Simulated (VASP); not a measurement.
These are PBE GGA, VASP's PBE PAW potentials (set 64) (plane waves; VASP) values and carry that method's errors.

VASP ran on this input.

### INCAR
```
# general
SYSTEM  = Ag slab of Cu/Ag
PREC    = Normal
ENCUT   = 350   # plane-wave cut-off (eV)
LREAL   = Auto   # projection in real space or not
LASPH   = .TRUE.   # aspherical one-centre terms
SYMPREC = 1E-4

# electronic loop
EDIFF   = 1E-5
NELM    = 100
NELMIN  = 4
ALGO    = Normal   # blocked Davidson
LMAXMIX = 4

# smearing
ISMEAR  = 1   # Methfessel-Paxton
SIGMA   = 0.1

# functional
GGA     = PE   # PBE

# ions
IBRION  = 2
NSW     = 70   # most ionic steps
ISIF    = 2   # forces and stress, cell fixed
EDIFFG  = -0.03

# output
LWAVE   = .TRUE.
LCHARG  = .FALSE.

# other
LDIPOL  = .TRUE.
IDIPOL  = 3
DIPOL   = 0.5 0.5 0.5
```

POSCAR:
```
Ag slab of Cu/Ag
1
    5.1053110000     0.0000000000     0.0000000000
   -2.5526550000     4.4213290000     0.0000000000
    0.0000000000     0.0000000000    22.0840880000
Ag
12
Direct
  0.0000000000   0.0000000000   0.3396110000
  0.3333330000   0.0000000000   0.4465370000
  0.3333330000   0.3333330000   0.5534630000
  0.0000000000   0.0000000000   0.6603890000
  0.3333330000   0.6666670000   0.3396110000
  0.6666670000   0.6666670000   0.4465370000
  0.6666670000   1.0000000000   0.5534630000
  0.3333330000   0.6666670000   0.6603890000
  0.6666670000   0.3333330000   0.3396110000
  0.0000000000   0.3333330000   0.4465370000
  1.0000000000   0.6666670000   0.5534630000
  0.6666670000   0.3333330000   0.6603890000
```

KPOINTS:
```
Automatic mesh
0
Gamma
6 6 1
0 0 0
```

POTCAR, in this order: Ag (PBE.64 set). Program: vasp_std.

What VASP printed:

### OSZICAR
```
       N       E                     dE             d eps       ncg     rms          rms(c)
DAV:   1     0.691969444440E+03    0.69197E+03   -0.50437E+04  1114   0.107E+03
DAV:   2    -0.503261679528E+01   -0.69700E+03   -0.66400E+03  1250   0.268E+02
DAV:   3    -0.326069323315E+02   -0.27574E+02   -0.27039E+02  1222   0.511E+01
DAV:   4    -0.330299210055E+02   -0.42299E+00   -0.42231E+00  1278   0.664E+00
DAV:   5    -0.330385774148E+02   -0.86564E-02   -0.86560E-02  1257   0.920E-01    0.145E+01
DAV:   6    -0.306500090936E+02    0.23886E+01   -0.90468E+00  1149   0.141E+01    0.967E+00
DAV:   7    -0.305801013298E+02    0.69908E-01   -0.18049E-01  1171   0.170E+00    0.546E+00
DAV:   8    -0.305559020351E+02    0.24199E-01   -0.18591E-02  1170   0.553E-01    0.197E-01
DAV:   9    -0.305557903097E+02    0.11173E-03   -0.99862E-04  1191   0.252E-01    0.826E-02
DAV:  10    -0.305557188203E+02    0.71489E-04   -0.30772E-04  1167   0.107E-01    0.489E-02
DAV:  11    -0.305556606616E+02    0.58159E-04   -0.13106E-04  1151   0.446E-02    0.151E-02
DAV:  12    -0.305557016195E+02   -0.40958E-04   -0.21455E-05   752   0.232E-02    0.997E-03
DAV:  13    -0.305557919003E+02   -0.90281E-04   -0.38415E-05   864   0.146E-02    0.483E-03
DAV:  14    -0.305558437675E+02   -0.51867E-04   -0.82101E-06   726   0.618E-03    0.237E-03
DAV:  15    -0.305558784948E+02   -0.34727E-04   -0.48031E-06   711   0.318E-03    0.145E-03
DAV:  16    -0.305559241652E+02   -0.45670E-04   -0.27634E-06   688   0.258E-03    0.937E-04
DAV:  17    -0.305559534265E+02   -0.29261E-04   -0.12717E-06   702   0.218E-03    0.539E-04
DAV:  18    -0.305559687980E+02   -0.15372E-04   -0.27382E-07   648   0.888E-04    0.431E-04
DAV:  19    -0.305559752755E+02   -0.64775E-05   -0.21849E-07   648   0.771E-04
   1 F= -.30555975E+02 E0= -.30551793E+02  d E =-.305560E+02
```

File OUTCAR:
```
------------------------ aborting loop because EDIFF is reached ----------------------------------------
  FORCE on cell =-STRESS in cart. coord.  units (eV):
  Direction    XX          YY          ZZ          XY          YZ          ZX
  --------------------------------------------------------------------------------------
  Total       -3.9777732     -3.9777732     -0.8565754     -0.0000004      0.0000000     -0.0000000
  in kB      -12.7848635    -12.7848634     -2.7530980     -0.0000014      0.0000000     -0.0000000
  external PRESSURE =      -9.4409416 kB  Pullay stress =       0.0000000 kB
  volume of cell :      498.49
      direct lattice vectors                 reciprocal lattice vectors
     5.105311000  0.000000000  0.000000000     0.195874453  0.113088147  0.000000000
    -2.552655000  4.421329000  0.000000000     0.000000000  0.226176337  0.000000000
     0.000000000  0.000000000 22.084088000     0.000000000  0.000000000  0.045281471
 POSITION                                       TOTAL-FORCE (eV/Angst)
 -----------------------------------------------------------------------------------
      0.00000      0.00000      7.50000         0.000000     -0.000000      0.000287
      1.70177      0.00000      9.86136        -0.000000      0.000000     -0.005114
      0.85088      1.47377     12.22273         0.000000     -0.000000      0.005114
      0.00000      0.00000     14.58409        -0.000000     -0.000000     -0.000287
     -0.00000      2.94755      7.50000        -0.000000     -0.000000      0.000287
      1.70177      2.94755      9.86136        -0.000000     -0.000000     -0.005114
      3.40354      0.00000     12.22273        -0.000000      0.000000      0.005114
     -0.00000      2.94755     14.58409        -0.000000      0.000000     -0.000287
      2.55266      1.47377      7.50000        -0.000000      0.000000      0.000287
     -0.85088      1.47377      9.86136        -0.000000      0.000000     -0.005114
     -1.70177      2.94755     12.22273        -0.000000     -0.000000      0.005114
      2.55266      1.47377     14.58409         0.000000      0.000000     -0.000287
 -----------------------------------------------------------------------------------
    total drift:                                0.000000      0.000000      0.000000
  FREE ENERGIE OF THE ION-ELECTRON SYSTEM (eV)
  ---------------------------------------------------
  free  energy   TOTEN  =       -30.5559752755 eV

  energy  without entropy=      -30.5434296643  energy(sigma->0) =      -30.55179341

 reached required accuracy - stopping structural energy minimisation
```
(Selected blocks of OUTCAR.)

OUTCAR:
```
 val. band max:        0.8722418517   @ k =   0.3333   0.1667   0.0000

 cond. band min:       0.8917928024   @ k =   0.1667   0.1667   0.0000


 Fermi energy:         0.8727522815

 k-point     1 :       0.0000    0.0000    0.0000
  band No.  band energies     occupation
      1      -6.2279      2.00000
      2      -5.3472      2.00000
      3      -5.0866      2.00000
      4      -4.9183      2.00000
      5      -4.5332      2.00000
      6      -4.5331      2.00000
      7      -4.5212      2.00000
      8      -4.5212      2.00000
      9      -4.5212      2.00000
     10      -4.5212      2.00000
     11      -4.1912      2.00000
     12      -4.1912      2.00000
     13      -4.1912      2.00000
     14      -4.1912      2.00000
     15      -4.0160      2.00000
     16      -4.0159      2.00000
     17      -4.0078      2.00000
     18      -4.0078      2.00000
     19      -3.7502      2.00000
     20      -3.7502      2.00000
     21      -3.7260      2.00000
     22      -3.7213      2.00000
     23      -3.7213      2.00000
     24      -3.6130      2.00000
     25      -3.6130      2.00000
     26      -3.6130      2.00000
     27      -3.6130      2.00000
     28      -3.5691      2.00000
     29      -3.4810      2.00000
     30      -3.4810      2.00000
     31      -3.4272      2.00000
     32      -3.4272      2.00000
     33      -3.3022      2.00000
     34      -3.3022      2.00000
     35      -3.3022      2.00000
     36      -3.3022      2.00000
     37      -3.2724      2.00000
     38      -3.2724      2.00000
     39      -3.2724      2.00000
     40      -3.2724      2.00000
     41      -2.9064      2.00000
     42      -2.9063      2.00000
     43      -2.8228      2.00000
     44      -2.8228      2.00000
     45      -2.7461      2.00000
     46      -2.7461      2.00000
     47      -2.7461      2.00000
     48      -2.7461      2.00000
     49      -2.7030      2.00000
     50      -2.7030      2.00000
     51      -2.4030      2.00000
...
```

The cell is a thin slab with vacuum, built from Ag (fcc) and strained in plane to fit a cell shared with Cu. Neighbours are 2.95 Å apart within a layer and 2.91 Å between layers, so the stress and energy aren't those of an unstrained Ag slab.
